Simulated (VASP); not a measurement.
# Be3Se2O in VASP: notebook

Runs on Be3Se2O. Level: PBE. Tasks: single point, relaxation of cell and atoms.

Everything below comes from runs of VASP 6.6.1. Logs are shortened: lines on timing, memory, paths and dates and some standing lists are left out, and cuts for length are marked.

## 1. The cell of the first run

It takes space group Cmc2_1 (No. 36, orthorhombic). The conventional cell has a = 9.852 Å, b = 5.553 Å, c = 5.273 Å, α = 90.00°, β = 90.00°, γ = 90.00°. Within 2.2 Å of Be (site symmetry 1) lie 1 O at 1.63 Å and 3 Se at 2.17 to 2.19 Å. Be (site symmetry m) has 2 O at 1.69 to 1.71 Å and 2 Se at 2.20 Å within 2.3 Å. Se (site symmetry 1) has 4 Be at 2.17 to 2.20 Å within 2.9 Å. Within 2.2 Å of O (site symmetry m) lie 4 Be at 1.63 to 1.71 Å.

## 2. Single point, PBE (12.02 Å³/atom)

The input, INCAR:

```
PREC = Accurate
ENCUT = 600
EDIFF = 1E-6
ISMEAR = 0
SIGMA = 0.02
LREAL = False
LASPH = True
NELM = 120
ALGO = Normal
ISIF = 2
LWAVE = False
LCHARG = False
GGA = PE
NBANDS = 36
GGA_COMPAT = False
```

The input, KPOINTS:

```
Automatic mesh
0
Gamma
  6 6 4
```

The input, POSCAR:

```
Be3Se2O
1.0
    4.9259629066     -2.7762799865      0.0000000000
    4.9259629066      2.7762799865      0.0000000000
    0.0000000000      0.0000000000      5.2727147095
Be Se O
6 4 2
Direct
    0.8392326252      0.4298066250      0.4149536099
    0.5701933750      0.1607673748      0.4149536099
    0.1084267420      0.8915732580      0.3236152910
    0.4298066250      0.8392326252      0.9149536099
    0.1607673748      0.5701933750      0.9149536099
    0.8915732580      0.1084267420      0.8236152910
    0.8354395019      0.4833320184      0.0067545215
    0.4833320184      0.8354395019      0.5067545215
    0.1645604981      0.5166679816      0.5067545215
    0.5166679816      0.1645604981      0.0067545215
    0.8547598738      0.1452401262      0.5021684462
    0.1452401262      0.8547598738      1.0021684462
```

Potentials or basis: VASP PAW PBE potentials, release 64 (Be, Se, O).

Run with:

```sh
> cat potpaw_PBE.64/Be/POTCAR potpaw_PBE.64/Se/POTCAR potpaw_PBE.64/O/POTCAR > POTCAR
> mpirun -np 1 vasp_std > vasp.out
```

OUTCAR:

```text
PREC = Accurate
   ENCUT = 600
   EDIFF = 1E-6
   ISMEAR = 0
   LREAL = False
   LASPH = True
   NELM = 120
   ISIF = 2
   GGA = PE

 ion  position               nearest neighbor table
   1  0.839  0.430  0.415-  11 1.63   7 2.17   8 2.18   9 2.19
   2  0.570  0.161  0.415-  11 1.63  10 2.17   9 2.18   8 2.19
   3  0.108  0.892  0.324-  11 1.69  12 1.71   8 2.20   9 2.20
   4  0.430  0.839  0.915-  12 1.63   8 2.17   7 2.18  10 2.19
   5  0.161  0.570  0.915-  12 1.63   9 2.17  10 2.18   7 2.19
   6  0.892  0.108  0.824-  12 1.69  11 1.71   7 2.20  10 2.20
   7  0.835  0.483  0.007-   1 2.17   4 2.18   5 2.19   6 2.20
   8  0.483  0.835  0.507-   4 2.17   1 2.18   2 2.19   3 2.20
   9  0.165  0.517  0.507-   5 2.17   2 2.18   1 2.19   3 2.20
  10  0.517  0.165  0.007-   2 2.17   5 2.18   4 2.19   6 2.20
  11  0.855  0.145  0.502-   1 1.63   2 1.63   3 1.69   6 1.71
  12  0.145  0.855  0.002-   4 1.63   5 1.63   6 1.69   3 1.71

  LATTYP: Found a base centered orthorhombic cell.
 ALAT       =     5.5525599730
 B/A-ratio  =     1.7743033594
 C/A-ratio  =     0.9496006770

  Lattice vectors:

 A1 = (  -4.9259629066,  -2.7762799865,   0.0000000000)
 A2 = (   4.9259629066,  -2.7762799865,   0.0000000000)
 A3 = (   0.0000000000,   0.0000000000,   5.2727147095)

Analysis of symmetry for initial positions (statically):
=====================================================================
 Subroutine PRICEL returns:
 Original cell was already a primitive cell.

 Routine SETGRP: Setting up the symmetry group for a
 base centered orthorhombic supercell.

 Subroutine GETGRP returns: Found  4 space group operations
 (whereof  2 operations were pure point group operations)
 out of a pool of  8 trial point group operations.

The static configuration has the point symmetry C_1h.
 The point group associated with its full space group is C_2v.

Analysis of symmetry for dynamics (positions and initial velocities):
=====================================================================
 Subroutine PRICEL returns:
 Original cell was already a primitive cell.

 Routine SETGRP: Setting up the symmetry group for a
 base centered orthorhombic supercell.

 Subroutine GETGRP returns: Found  4 space group operations
 (whereof  2 operations were pure point group operations)
 out of a pool of  8 trial point group operations.

The dynamic configuration has the point symmetry C_1h.
 The point group associated with its full space group is C_2v.

 Subroutine INISYM returns: Found  4 space group operations
 (whereof  2 operations are pure point group operations),
 and found     1 'primitive' translations

----------------------------------------------------------------------------------------

                                     Primitive cell

  volume of cell :     144.2177

  direct lattice vectors                    reciprocal lattice vectors
     4.925962907 -2.776279987  0.000000000     0.101502997 -0.180097109  0.000000000
     4.925962907  2.776279987  0.000000000     0.101502997  0.180097109  0.000000000
     0.000000000  0.000000000  5.272714709     0.000000000  0.000000000  0.189655624

  length of vectors
     5.654453211  5.654453211  5.272714709     0.206731292  0.206731292  0.189655624

  position of ions in fractional coordinates (direct lattice)
     0.839232625  0.429806625  0.414953610
     0.570193375  0.160767375  0.414953610
     0.108426742  0.891573258  0.323615291
     0.429806625  0.839232625  0.914953610
     0.160767375  0.570193375  0.914953610
     0.891573258  0.108426742  0.823615291
     0.835439502  0.483332018  0.006754521
     0.483332018  0.835439502  0.506754521
     0.164560498  0.516667982  0.506754521
     0.516667982  0.164560498  0.006754521
     0.854759874  0.145240126  0.502168446
     0.145240126  0.854759874  0.002168446

  ion indices of the primitive-cell ions
   primitive index   ion index
                 1           1
                 2           2
                 3           3
                 4           4
                 5           5
                 6           6
                 7           7
                 8           8
                 9           9
                10          10
                11          11
                12          12

----------------------------------------------------------------------------------------

 KPOINTS: Automatic mesh

Automatic generation of k-mesh.
 Grid dimensions read from file:
 generate k-points for:    6    6    4

 Generating k-lattice:

  Cartesian coordinates                     Fractional coordinates (reciprocal lattice)
     0.016917166 -0.030016185  0.000000000     0.166666667 -0.000000000  0.000000000
     0.016917166  0.030016185  0.000000000    -0.000000000  0.166666667  0.000000000
     0.000000000  0.000000000  0.047413906     0.000000000  0.000000000  0.250000000

  Length of vectors
     0.034455215  0.034455215  0.047413906

  Shift w.r.t. Gamma in fractional coordinates (k-lattice)
     0.000000000  0.000000000  0.000000000

 Subroutine IBZKPT returns following result:
 ===========================================

 Found     39 irreducible k-points:

 Following reciprocal coordinates:
            Coordinates               Weight
  0.000000  0.000000  0.000000      1.000000
  0.166667  0.000000  0.000000      4.000000
  0.333333  0.000000  0.000000      4.000000
  0.500000  0.000000  0.000000      2.000000
  0.166667  0.166667  0.000000      2.000000
  0.333333  0.166667  0.000000      4.000000
[... 16 lines left out ...]
  0.333333  0.333333  0.250000      4.000000
  0.500000  0.333333  0.250000      8.000000
 [... further k-points ...]
   k-points           NKPTS =     39   k-points in BZ     NKDIM =     39   number of bands    NBANDS=     36
   number of dos      NEDOS =    301   number of ions     NIONS =     12
   total plane-waves  NPLWV =  96768
   dimension x,y,z NGX =    48 NGY =   48 NGZ =   42
   dimension x,y,z NGXF=    96 NGYF=   96 NGZF=   84
   ions per type =               6   4   2
   NGX,Y,Z   is equivalent  to a cutoff of  14.11, 14.11, 13.24 a.u.
   NGXF,Y,Z  is equivalent  to a cutoff of  28.22, 28.22, 26.48 a.u.
 SYSTEM =  unknown system
   PREC   = accura    normal or accurate (medium, high low for compatibility)
   ISTART =      0    job   : 0-new  1-cont  2-samecut
   ICHARG =      2    charge: 1-file 2-atom 10-const
   ISPIN  =      1    spin polarized calculation?
   LNONCOLLINEAR =      F non collinear calculations
   LSORBIT =      F    spin-orbit coupling
   LASPH  =      T    aspherical Exc in radial PAW
   ENCUT  =  600.0 eV  44.10 Ry    6.64 a.u.  11.29 11.29 10.53*2*pi/ulx,y,z
   NELM   =    120;   NELMIN=  2; NELMDL= -5     # of ELM steps
   EDIFF  = 0.1E-05   stopping-criterion for ELM
   LREAL  =      F    real-space projection
[... 7 lines left out ...]
   TEBEG  =    0.0;   TEEND  =   0.0 temperature during run
   PSTRESS=    0.0 pullay stress
   NELECT =      48.0000    total number of electrons
   NUPDOWN=      -1.0000    fix difference up-down
   EMIN   =  10.00;   EMAX   =-10.00  energy-range for DOS
   EFERMI =   0.00;   METHOD = LEGACY
   ISMEAR =     0;   SIGMA  =   0.02  broadening in eV -4-tet -1-fermi 0-gaus
   EFERMI_NEDOS =   21; number of points for ismear=-14 and -15
   IALGO  =     38    algorithm
   IMIX   =      4    mixing-type and parameters
     AMIX     =   0.40;   BMIX     =  1.00
     AMIX_MAG =   1.60;   BMIX_MAG =  1.00
  volume/ion in A,a.u.               =      12.02        81.10
  Fermi-wavevector in a.u.,A,eV,Ry     =   1.134529  2.143949 17.512828  1.287157
  Thomas-Fermi vector in A             =   2.271233
   LORBIT       =      0    0 simple, 1 ext, 2 COOP (PROOUT), +10 PAW based schemes
   GGA     = PE    functional components
   LHFCALC =     F    Hartree Fock is set to
   AEXX    =    0.0000 exact exchange contribution
   IVDW    =     0    specifies the selected vdW correction
   LEPSILON=     F    determine dielectric tensor
   LRPA    =     F    only Hartree local field effects (RPA)
 non-spin polarized calculation
 Gauss-broadening in eV      SIGMA  =   0.02
  energy-cutoff  :      600.00
  volume of cell :      144.22
 maximum number of plane-waves:      4849
 NGX is ok and might be reduce to    48
   NGX = 23   NGY = 23   NGZ = 21

 number of electron      48.0000007 magnetization

 Free energy of the ion-electron system (eV)
  ---------------------------------------------------
  ext. energy  EPLUGINS =         0.00000000
  ---------------------------------------------------
  free energy    TOTEN  =       -60.94268438 eV

  energy without entropy =      -60.94268438  energy(sigma->0) =      -60.94268438

 E-fermi :   5.4362     XC(G=0): -10.3890

 val. band max:        5.3001826678   @ k =  -0.3333   0.3333   0.0000
 cond. band min:       8.2750941305   @ k =  -0.3333   0.3333   0.2500
 fundamental gap:      2.9749114628
 Fermi energy:         5.4362009037

 k-point     1 :       0.0000    0.0000    0.0000
  band No.  band energies     occupation
      1     -14.9122      2.00000
      2     -14.6920      2.00000
      3      -9.0284      2.00000
      4      -7.3008      2.00000
      5      -6.7467      2.00000
      6      -6.6983      2.00000
[... 28 lines left out ...]
     35      13.5104      0.00000
     36      13.9184      0.00000

 k-point     2 :       0.1667    0.0000    0.0000
  band No.  band energies     occupation
      1     -14.9054      2.00000
      2     -14.6941      2.00000
      3      -8.9648      2.00000
      4      -7.3402      2.00000
      5      -7.0469      2.00000
      6      -6.5588      2.00000
[... 28 lines left out ...]
     35      13.5805      0.00000
     36      13.8944      0.00000
[... 817 lines left out ...]
     35      12.8087      0.00000
     36      13.0622      0.00000

 k-point    24 :       0.5000    0.3333    0.2500
  band No.  band energies     occupation
      1     -14.8633      2.00000
      2     -14.7219      2.00000
      3      -8.4737      2.00000
      4      -7.7223      2.00000
      5      -7.3331      2.00000
      6      -6.9905      2.00000
[... 28 lines left out ...]
     35      12.7549      0.00000
     36      13.1114      0.00000

 [... further k-points ...]

------------------------ aborting loop because EDIFF is reached ----------------------------------------

  FORCE on cell =-STRESS in cart. coord.  units (eV):
  Direction    XX          YY          ZZ          XY          YZ          ZX
  --------------------------------------------------------------------------------------
  -------------------------------------------------------------------------------------
  Total       10.5651940     10.5338160     10.5469167      0.0000000      0.0000000      0.0000000
  in kB      117.3733204    117.0247287    117.1702701      0.0000000      0.0000000      0.0000000
  external PRESSURE =     117.1894398 kB  Pullay stress =       0.0000000 kB

 VOLUME and BASIS-vectors are now :
 -----------------------------------------------------------------------------
  energy-cutoff  :      600.00
  volume of cell :      144.22
      direct lattice vectors                 reciprocal lattice vectors
     4.925962907 -2.776279987  0.000000000     0.101502997 -0.180097109  0.000000000
     4.925962907  2.776279987  0.000000000     0.101502997  0.180097109  0.000000000
     0.000000000  0.000000000  5.272714709     0.000000000  0.000000000  0.189655624

 POSITION                                       TOTAL-FORCE (eV/Angst)
 -----------------------------------------------------------------------------------
      6.25124     -1.13668      2.18793         0.004018      0.000576      0.004498
      3.60069     -1.13668      2.18793        -0.004018      0.000576      0.004498
      4.92596      2.17423      1.70633        -0.000000      0.003115     -0.009576
      6.25124      1.13668      4.82429         0.004018     -0.000576      0.004498
      3.60069      1.13668      4.82429        -0.004018     -0.000576      0.004498
      4.92596     -2.17423      4.34269        -0.000000     -0.003115     -0.009576
      6.49622     -0.97755      0.03561         0.002125      0.000716     -0.003182
      6.49622      0.97755      2.67197         0.002125     -0.000716     -0.003182
      3.35571      0.97755      2.67197        -0.002125     -0.000716     -0.003182
      3.35571     -0.97755      0.03561        -0.002125      0.000716     -0.003182
      4.92596     -1.96983      2.64779        -0.000000     -0.003501      0.006943
      4.92596      1.96983      0.01143        -0.000000      0.003501      0.006943
 -----------------------------------------------------------------------------------
    total drift:                                0.000000     -0.000000     -0.000540

  FREE ENERGIE OF THE ION-ELECTRON SYSTEM (eV)
  ---------------------------------------------------
  free  energy   TOTEN  =       -60.9426843788 eV

  energy  without entropy=      -60.9426843788  energy(sigma->0) =      -60.94268438
```

Run time: 4.1 min. Hardware: 1 thread of Oxide Virtual Turin-like, shared host; peak memory 0.39 GiB.

Results:

```yaml
Free_energy: -60.9427 eV
Pressure: 11.7 GPa
Largest_force: 0.010 eV/Å
Band_gap_on_the_k_mesh: 2.97 eV (least direct gap 3.26 eV)
```

Forces on the atoms (eV/Å):
```
Be   0.004  0.001  0.004
Be  -0.004  0.001  0.004
Be   0.000  0.003 -0.010
Be   0.004 -0.001  0.004
Be  -0.004 -0.001  0.004
Be   0.000 -0.003 -0.010
Se   0.002  0.001 -0.003
Se   0.002 -0.001 -0.003
Se  -0.002 -0.001 -0.003
Se  -0.002  0.001 -0.003
O    0.000 -0.004  0.007
O    0.000  0.004  0.007
```

Caveat: the cell stands under pressure.

(Continued in part 2 of 2.)
